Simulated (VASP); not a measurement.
# CaCo2Bi2 (I4/mmm) in VASP: single point with PBE

Aim: the single point of CaCo2Bi2 with PBE.

Program: VASP 6.6.1. These are calculated values, not measurements. Logs are shortened: lines on timing, memory, paths and dates and some standing lists are left out, and cuts for length are marked.

## 1. The cell of the first run

The structure is tetragonal, space group I4/mmm (No. 139). The conventional cell has a = 4.446 Å, b = 4.446 Å, c = 11.520 Å, α = 90.00°, β = 90.00°, γ = 90.00°. Ca (site symmetry 4/mmm) has 10 Bi at 3.52 to 4.18 Å and 8 Co at 3.64 Å and 4 Ca at 4.45 Å within 4.6 Å. Co (site symmetry -4m2) has 4 Bi at 2.58 Å and 4 Co at 3.14 Å within 3.4 Å. Within 3.6 Å of Bi (site symmetry 4mm) lie 4 Co at 2.58 Å and 1 Bi at 3.16 Å and 4 Ca at 3.52 Å.

## 2. Single point, PBE, collinear spin, ferromagnetic start

File INCAR:

```
PREC     = Accurate       # precision mode
ENCUT    = 520            # plane-wave cutoff, eV
EDIFF    = 1E-6           # SCF threshold, eV
ISMEAR   = -1             # smearing method
SIGMA    = 0.1            # smearing width, eV
LREAL    = F              # projectors in reciprocal space
LASPH    = T              # aspherical terms in the spheres
NELM     = 150            # most SCF steps
ALGO     = Normal         # electronic algorithm
ISIF     = 2              # what is computed and relaxed
LWAVE    = F              # write WAVECAR
LCHARG   = F              # write CHGCAR
ISPIN    = 2              # spin polarisation
MAGMOM   = 0 2 2 0 0      # initial moments
LORBIT   = 11             # projections on sites
LMAXMIX  = 4              # l up to which the mixer works
GGA      = PE             # functional
NBANDS   = 41             # bands
KPAR     = 4
```

File KPOINTS:

```
Automatic mesh
0
Gamma
  12 12 12
```

File POSCAR:

```
CaCo2Bi2
1.0
   -2.2230092371      2.2230092371      5.7598447871
    2.2230092371     -2.2230092371      5.7598447871
    2.2230092371      2.2230092371     -5.7598447871
Ca Co Bi
1 2 2
Direct
    0.0000000000      0.0000000000      0.0000000000
    0.7500000000      0.2500000000      0.5000000000
    0.2500000000      0.7500000000      0.5000000000
    0.3630172055      0.3630172055      0.0000000000
    0.6369827945      0.6369827945      0.0000000000
```

Potentials or basis: VASP PAW PBE potentials, release 64 (Ca_sv, Co, Bi_d).

Launch:

```bash
cat potpaw_PBE.64/Ca_sv/POTCAR potpaw_PBE.64/Co/POTCAR potpaw_PBE.64/Bi_d/POTCAR > POTCAR
mpirun -np 4 vasp_std > vasp.out
```

OUTCAR:

```text
PREC = Accurate
   ENCUT = 520
   EDIFF = 1E-6
   ISMEAR = -1
   LREAL = F
   LASPH = T
   NELM = 150
   ISIF = 2
   ISPIN = 2
   LORBIT = 11
   GGA = PE

 ion  position               nearest neighbor table
   1  0.000  0.000  0.000-   5 3.52   5 3.52   5 3.52   4 3.52   5 3.52   4 3.52   4 3.52   4 3.52

   2  0.750  0.250  0.500-   5 2.58   4 2.58   4 2.58   5 2.58
   3  0.250  0.750  0.500-   5 2.58   4 2.58   4 2.58   5 2.58
   4  0.363  0.363  0.000-   2 2.58   3 2.58   3 2.58   2 2.58   5 3.16   1 3.52   1 3.52   1 3.52
                             1 3.52
   5  0.637  0.637  0.000-   2 2.58   3 2.58   3 2.58   2 2.58   4 3.16   1 3.52   1 3.52   1 3.52
                             1 3.52

  LATTYP: Found a body centered tetragonal cell.
 ALAT       =     4.4460184742
 C/A-ratio  =     2.5910125298

  Lattice vectors:

 A1 = (  -2.2230092371,   2.2230092371,   5.7598447871)
 A2 = (   2.2230092371,  -2.2230092371,   5.7598447871)
 A3 = (   2.2230092371,   2.2230092371,  -5.7598447871)

Analysis of symmetry for initial positions (statically):
=====================================================================
 Subroutine PRICEL returns:
 Original cell was already a primitive cell.

 Routine SETGRP: Setting up the symmetry group for a
 body centered tetragonal supercell.

 Subroutine GETGRP returns: Found 16 space group operations
 (whereof 16 operations were pure point group operations)
 out of a pool of 16 trial point group operations.

The static configuration has the point symmetry D_4h.

Analysis of symmetry for dynamics (positions and initial velocities):
=====================================================================
 Subroutine PRICEL returns:
 Original cell was already a primitive cell.

 Routine SETGRP: Setting up the symmetry group for a
 body centered tetragonal supercell.

 Subroutine GETGRP returns: Found 16 space group operations
 (whereof 16 operations were pure point group operations)
 out of a pool of 16 trial point group operations.

The dynamic configuration has the point symmetry D_4h.

Analysis of structural, dynamic, and magnetic symmetry:
=====================================================================
 Subroutine PRICEL returns:
 Original cell was already a primitive cell.

 Routine SETGRP: Setting up the symmetry group for a
 body centered tetragonal supercell.

 Subroutine GETGRP returns: Found 16 space group operations
 (whereof 16 operations were pure point group operations)
 out of a pool of 16 trial point group operations.

The overall configuration has the point symmetry D_4h.

 Subroutine INISYM returns: Found 16 space group operations
 (whereof 16 operations are pure point group operations),
 and found     1 'primitive' translations

----------------------------------------------------------------------------------------

                                     Primitive cell

  volume of cell :     113.8553

  direct lattice vectors                    reciprocal lattice vectors
    -2.223009237  2.223009237  5.759844787     0.000000000  0.224920343  0.086807895
     2.223009237 -2.223009237  5.759844787     0.224920343  0.000000000  0.086807895
     2.223009237  2.223009237 -5.759844787     0.224920343  0.224920343  0.000000000

  length of vectors
     6.561962520  6.561962520  6.561962520     0.241090795  0.241090795  0.318085399

  position of ions in fractional coordinates (direct lattice)
     0.000000000  0.000000000  0.000000000
     0.750000000  0.250000000  0.500000000
     0.250000000  0.750000000  0.500000000
     0.363017206  0.363017206  0.000000000
     0.636982794  0.636982794  0.000000000

  ion indices of the primitive-cell ions
   primitive index   ion index
                 1           1
                 2           2
                 3           3
                 4           4
                 5           5

----------------------------------------------------------------------------------------

 KPOINTS: Automatic mesh

Automatic generation of k-mesh.
 Grid dimensions read from file:
 generate k-points for:   12   12   12

 Generating k-lattice:

  Cartesian coordinates                     Fractional coordinates (reciprocal lattice)
     0.000000000  0.018743362  0.007233991     0.083333333  0.000000000  0.000000000
     0.018743362  0.000000000  0.007233991     0.000000000  0.083333333  0.000000000
     0.018743362  0.018743362  0.000000000     0.000000000  0.000000000  0.083333333

  Length of vectors
     0.020090900  0.020090900  0.026507117

  Shift w.r.t. Gamma in fractional coordinates (k-lattice)
     0.000000000  0.000000000  0.000000000

 Subroutine IBZKPT returns following result:
 ===========================================

 Found    163 irreducible k-points:

 Following reciprocal coordinates:
            Coordinates               Weight
  0.000000  0.000000  0.000000      1.000000
  0.083333 -0.000000  0.000000      8.000000
  0.166667 -0.000000  0.000000      8.000000
  0.250000 -0.000000  0.000000      8.000000
  0.333333 -0.000000  0.000000      8.000000
  0.416667 -0.000000  0.000000      8.000000
[... 16 lines left out ...]
  0.500000  0.166667  0.000000     16.000000
 -0.416667  0.166667 -0.000000     16.000000
 [... further k-points ...]
   k-points           NKPTS =    163   k-points in BZ     NKDIM =    163   number of bands    NBANDS=     41
   number of dos      NEDOS =    301   number of ions     NIONS =      5
   total plane-waves  NPLWV = 125000
   dimension x,y,z NGX =    50 NGY =   50 NGZ =   50
   dimension x,y,z NGXF=   100 NGYF=  100 NGZF=  100
   ions per type =               1   2   2
   NGX,Y,Z   is equivalent  to a cutoff of  12.67, 12.67, 12.67 a.u.
   NGXF,Y,Z  is equivalent  to a cutoff of  25.33, 25.33, 25.33 a.u.
 SYSTEM =  unknown system
   PREC   = accura    normal or accurate (medium, high low for compatibility)
   ISTART =      0    job   : 0-new  1-cont  2-samecut
   ICHARG =      2    charge: 1-file 2-atom 10-const
   ISPIN  =      2    spin polarized calculation?
   LNONCOLLINEAR =      F non collinear calculations
   LSORBIT =      F    spin-orbit coupling
   LASPH  =      T    aspherical Exc in radial PAW
   ENCUT  =  520.0 eV  38.22 Ry    6.18 a.u.  12.20 12.20 12.20*2*pi/ulx,y,z
   NELM   =    150;   NELMIN=  2; NELMDL= -5     # of ELM steps
   EDIFF  = 0.1E-05   stopping-criterion for ELM
   LREAL  =      F    real-space projection
   EDIFFG = 0.1E-04   stopping-criterion for IOM
   NSW    =      0    number of steps for IOM
   IBRION =     -1    ionic relax: 0-MD 1-quasi-New 2-CG
   NFREE  =      0    steps in history (QN), initial steepest desc. (CG)
   ISIF   =      2    stress and relaxation
   ISYM   =      2    0-nonsym 1-usesym 2-fastsym
   POTIM  = 0.5000    time-step for ionic-motion
   TEBEG  =    0.0;   TEEND  =   0.0 temperature during run
   PSTRESS=    0.0 pullay stress
   NELECT =      58.0000    total number of electrons
   NUPDOWN=      -1.0000    fix difference up-down
   EMIN   =  10.00;   EMAX   =-10.00  energy-range for DOS
   EFERMI =   0.00;   METHOD = LEGACY
   ISMEAR =    -1;   SIGMA  =   0.10  broadening in eV -4-tet -1-fermi 0-gaus
   EFERMI_NEDOS =   21; number of points for ismear=-14 and -15
   IALGO  =     38    algorithm
   IMIX   =      4    mixing-type and parameters
     AMIX     =   0.40;   BMIX     =  1.00
     AMIX_MAG =   1.60;   BMIX_MAG =  1.00
  volume/ion in A,a.u.               =      22.77       153.67
  Fermi-wavevector in a.u.,A,eV,Ry     =   1.307474  2.470768 23.259000  1.709488
  Thomas-Fermi vector in A             =   2.438206
   LORBIT       =     11    0 simple, 1 ext, 2 COOP (PROOUT), +10 PAW based schemes
   GGA     = PE    functional components
   LHFCALC =     F    Hartree Fock is set to
   AEXX    =    0.0000 exact exchange contribution
   IVDW    =     0    specifies the selected vdW correction
   LEPSILON=     F    determine dielectric tensor
   LRPA    =     F    only Hartree local field effects (RPA)
 spin polarized calculation
  energy-cutoff  :      520.00
  volume of cell :      113.86
 maximum number of plane-waves:      3102
 NGX is ok and might be reduce to    50
   NGX = 25   NGY = 25   NGZ = 25

 number of electron      58.0000011 magnetization       1.6319020

 Free energy of the ion-electron system (eV)
  ---------------------------------------------------
  ext. energy  EPLUGINS =         0.00000000
  ---------------------------------------------------
  free energy    TOTEN  =       -23.78991370 eV

  energy without entropy =      -23.67540597  energy(sigma->0) =      -23.73265984

 E-fermi :   7.2027     XC(G=0): -10.4337

 val. band max:        7.2005950075   @ k =  -0.2500   0.4167   0.0833
 cond. band min:       7.2082156953   @ k =  -0.3333   0.1667  -0.0000
 fundamental gap:      0.0076206878
 Fermi energy:         7.2026830084

 spin component 1

 k-point     1 :       0.0000    0.0000    0.0000
  band No.  band energies     occupation
      1     -34.7062      1.00000
      2     -15.7501      1.00000
      3     -15.7501      1.00000
      4     -15.6677      1.00000
      5     -15.6197      1.00000
      6     -15.5304      1.00000
[... 1045 lines left out ...]
     40      12.3613      0.00000
     41      13.6241      0.00000

 [... further k-points ...]

 spin component 2

 k-point     1 :       0.0000    0.0000    0.0000
  band No.  band energies     occupation
      1     -34.6999      1.00000
      2     -15.7404      1.00000
      3     -15.7404      1.00000
      4     -15.6688      1.00000
      5     -15.6221      1.00000
      6     -15.5300      1.00000
[... 1045 lines left out ...]
     40      12.4609      0.00000
     41      13.6908      0.00000

 [... further k-points ...]
[... 5 lines left out ...]
  --------------------------------------------------------------------------------------
  -------------------------------------------------------------------------------------
  Total        0.0095560      0.0095560      0.0163356      0.0000000      0.0000000      0.0000000
  in kB        0.1344723      0.1344723      0.2298753      0.0000000      0.0000000      0.0000000
  external PRESSURE =       0.1662733 kB  Pullay stress =       0.0000000 kB

 VOLUME and BASIS-vectors are now :
 -----------------------------------------------------------------------------
  energy-cutoff  :      520.00
  volume of cell :      113.86
      direct lattice vectors                 reciprocal lattice vectors
    -2.223009237  2.223009237  5.759844787     0.000000000  0.224920343  0.086807895
     2.223009237 -2.223009237  5.759844787     0.224920343  0.000000000  0.086807895
     2.223009237  2.223009237 -5.759844787     0.224920343  0.224920343  0.000000000

 POSITION                                       TOTAL-FORCE (eV/Angst)
 -----------------------------------------------------------------------------------
      0.00000      0.00000      0.00000        -0.000000     -0.000000     -0.000000
     -0.00000      2.22301      2.87992        -0.000000     -0.000000     -0.000000
      2.22301     -0.00000      2.87992        -0.000000     -0.000000      0.000000
      0.00000      0.00000      4.18185         0.000000      0.000000     -0.002344
      0.00000      0.00000      7.33784         0.000000      0.000000      0.002344
 -----------------------------------------------------------------------------------
    total drift:                               -0.000000     -0.000000     -0.000000

  FREE ENERGIE OF THE ION-ELECTRON SYSTEM (eV)
  ---------------------------------------------------
  free  energy   TOTEN  =       -23.7899137029 eV

  energy  without entropy=      -23.6754059689  energy(sigma->0) =      -23.73265984

 total charge

# of ion       s       p       d       tot
------------------------------------------
    1        2.025   5.832   0.226   8.084
    2        0.364   0.334   7.465   8.163
    3        0.364   0.334   7.465   8.163
    4        1.442   1.601   9.960  13.003
    5        1.442   1.601   9.960  13.003
--------------------------------------------------
tot          5.639   9.702  35.075  50.416

 magnetization (x)

# of ion       s       p       d       tot
------------------------------------------
    1       -0.001   0.000   0.007   0.007
    2        0.015   0.000   0.818   0.834
    3        0.015   0.000   0.818   0.834
    4        0.004  -0.011  -0.004  -0.011
    5        0.004  -0.011  -0.004  -0.011
--------------------------------------------------
tot          0.038  -0.022   1.636   1.652
```

It took 11 min on 4 MPI ranks of AMD EPYC 9R45 (Zen 5), shared host; peak memory 1.3 GiB.

What came out:

```yaml
Free_energy: -23.7899 eV
Pressure: 0.0 GPa
Net_moment: 1.63 μB per cell
Site_moments: Ca +0.01; Co +0.83; Bi -0.01 μB
Valence_electrons_inside_the_program's_atomic_spheres: Ca 8.08; Co 8.16; Bi 13.00
```

Forces in eV/Å, atoms in the order of the input:
```
Ca   0.000  0.000  0.000
Co   0.000  0.000  0.000
Co   0.000  0.000  0.000
Bi   0.000  0.000 -0.002
Bi   0.000  0.000  0.002
```

Caveat: spin-orbit coupling is left out, which moves the levels of the heavy elements.
